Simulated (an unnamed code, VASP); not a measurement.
**AlN (P6_3mc): VASP beside the unnamed code**

One calculation is typed for both programs; each brings its own data sets. How far apart do they land? The cell is taken from a series of runs on this material, whose earlier steps may have relaxed, scaled, displaced or heated it; both programs get it as it stands.

Program: the unnamed code. Level of theory: plane waves, with VASP 6.6.1 beside it; PBE. Results are calculated unless marked as measured.

## 1. Starting point

The cell holds 192 atoms: 96 Al and 96 N. Its edges and angles: a = 12.521 Å, b = 12.521 Å, c = 15.054 Å, α = 90.0°, β = 90.0°, γ = 120.0°.

## 2. VASP: single point, PBE

With cell and atoms fixed, the geometry can't cause a difference; cores, projectors, grids and the points listed under the comparison can.

Lines of VASP's logs that name or quote its potential files are left out.

The input, INCAR:

```
SYSTEM = AlN
PREC = Accurate
ENCUT = 520
EDIFF = 1E-06
NELM = 120
ISMEAR = -1
SIGMA = 0.01
LREAL = Auto
ALGO = Normal
GGA = PE
NBANDS = 518
LORBIT = 11
LWAVE = .FALSE.
LCHARG = .FALSE.
ISIF = 2
LASPH = .TRUE.
GGA_COMPAT = .FALSE.
EFERMI = MIDGAP
```

The input, POSCAR:

```
AlN
1.0
   12.5209048466      0.0000000000      0.0000000000
   -6.2604524233     10.8434216755      0.0000000000
    0.0000000000      0.0000000000     15.0539412422
Al N
96 96
Direct
    0.1666666667      0.0833333333      0.1657408159
    0.0833333333      0.1666666667      0.3324074825
    0.1666666667      0.0833333333      0.4990741492
    0.0833333333      0.1666666667      0.6657408159
    0.1666666667      0.0833333333      0.8324074825
    0.0833333333      0.1666666667      0.9990741492
    0.1666666667      0.3333333333      0.1657408159
    0.0833333333      0.4166666667      0.3324074825
    0.1666666667      0.3333333333      0.4990741492
    0.0833333333      0.4166666667      0.6657408159
    0.1666666667      0.3333333333      0.8324074825
    0.0833333333      0.4166666667      0.9990741492
    0.1666666667      0.5833333333      0.1657408159
    0.0833333333      0.6666666667      0.3324074825
    0.1666666667      0.5833333333      0.4990741492
    0.0833333333      0.6666666667      0.6657408159
    0.1666666667      0.5833333333      0.8324074825
    0.0833333333      0.6666666667      0.9990741492
    0.1666666667      0.8333333333      0.1657408159
    0.0833333333      0.9166666667      0.3324074825
    0.1666666667      0.8333333333      0.4990741492
    0.0833333333      0.9166666667      0.6657408159
    0.1666666667      0.8333333333      0.8324074825
    0.0833333333      0.9166666667      0.9990741492
    0.4166666667      0.0833333333      0.1657408159
    0.3333333333      0.1666666667      0.3324074825
    0.4166666667      0.0833333333      0.4990741492
    0.3333333333      0.1666666667      0.6657408159
    0.4166666667      0.0833333333      0.8324074825
    0.3333333333      0.1666666667      0.9990741492
[... 156 atom lines left out ...]
    0.8333333333      0.9166666667      0.1262591841
    0.9166666667      0.8333333333      0.2929258508
    0.8333333333      0.9166666667      0.4595925175
    0.9166666667      0.8333333333      0.6262591841
    0.8333333333      0.9166666667      0.7929258508
    0.9166666667      0.8333333333      0.9595925175
```

The input, KPOINTS:

```
Automatic mesh
0
Gamma
1 1 1
0 0 0
```

PAW data sets: Al and N (PBE family, release 64).

Launch:

```console
export OMP_NUM_THREADS=3
mpirun -np 1 vasp_gam
```

Numbers of over 12 decimals in the logs are rounded to 6 here.

The program printed:

```text
[banner, memory and clock lines left out]
running    1 mpi-ranks, on    1 nodes
[...]
Offloading initialized ...    1 GPUs detected
[...]
LDA part: xc-table for (Slater+PW92), standard interpolation
 POSCAR, INCAR and KPOINTS ok, starting setup
[...]
entering main loop
       N       E                     dE             d eps       ncg     rms          rms(c)
DAV:   1     0.547842607897E+04    0.54784E+04   -0.40716E+05  1036   0.143E+03
DAV:   2    -0.104102316426E+04   -0.65194E+04   -0.61667E+04  1354   0.319E+02
DAV:   3    -0.164049025308E+04   -0.59947E+03   -0.59410E+03  1240   0.100E+02
DAV:   4    -0.165332875885E+04   -0.12839E+02   -0.12783E+02  1224   0.158E+01
[...]
DAV:  14    -0.142790286448E+04   -0.26162E-05   -0.10329E-05  1184   0.499E-03    0.170E-02
DAV:  15    -0.142790286691E+04   -0.24376E-05   -0.12644E-06   704   0.144E-03    0.173E-03
DAV:  16    -0.142790286688E+04    0.35987E-07   -0.13818E-07   640   0.708E-04
   1 F= -.14279029E+04 E0= -.14279029E+04  d E =0.000000E+00
```

OUTCAR, selected parts (step 2):

```text
  FREE ENERGIE OF THE ION-ELECTRON SYSTEM (eV)
  ---------------------------------------------------
  free  energy   TOTEN  =     -1427.9028668782 eV

  energy  without entropy=    -1427.9028668782  energy(sigma->0) =    -1427.90286688
```

The run ends at a pressure of -0.30 GPa, with forces up to 0.014 eV/Å.

(Continued in part 2 of 2.)

[Lines on the potential files, build, host, timing and source positions are cut from VASP's logs without a mark.]

[Logs are printed without paths, hosts, clocks, repeated set-up lines and the standing remarks that a program may print on its own settings, such as how far it seeks lower states.]

[Hosts, paths, dates, database ids (printed as entryN), source tags and the programs' standing remarks are cut or masked in the printed files.]

[VASP runs that did not converge can be left out without a line of their own.]
